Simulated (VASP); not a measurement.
```
CELL_PARAMETERS angstrom
     -1.84623     1.84623     1.84623
      1.84623    -1.84623     1.84623
      1.84623     1.84623    -1.84623
ATOMIC_POSITIONS crystal
  Cs 0.00000 0.00000 0.00000
```

All values below come from PBEsol GGA, VASP's PBE PAW potentials (set 64) (plane waves; VASP). Settings: 500 eV cut-off, 14×14×14 Γ-centred mesh, first-order Methfessel-Paxton smearing of 0.10 eV, potentials Cs_sv.

Question: The ions, cell shape and volume at an external pressure of 30.0 GPa are relaxed. Predict the relaxed structure.

Answer: 
```
CELL_PARAMETERS angstrom
     -1.84748     1.84748     1.84748
      1.84748    -1.84748     1.84748
      1.84748     1.84748    -1.84748
ATOMIC_POSITIONS crystal
  Cs 0.00000 0.00000 0.00000
```
Space group Im-3m (229), at a tolerance of 0.03 Å.

Question: How do energy and volume change from the first to the last step?

Answer: The energy (σ→0) changes by -9.6 meV/atom and the volume by +0.2 %, in 3 ionic steps.

The crystal is Cs in the bcc structure, which is hypothetical at this pressure: real caesium leaves bcc at far lower pressures. This run relaxes it under an external pressure of 30 GPa. Symmetry was kept, so distortions that lower it aren't found.
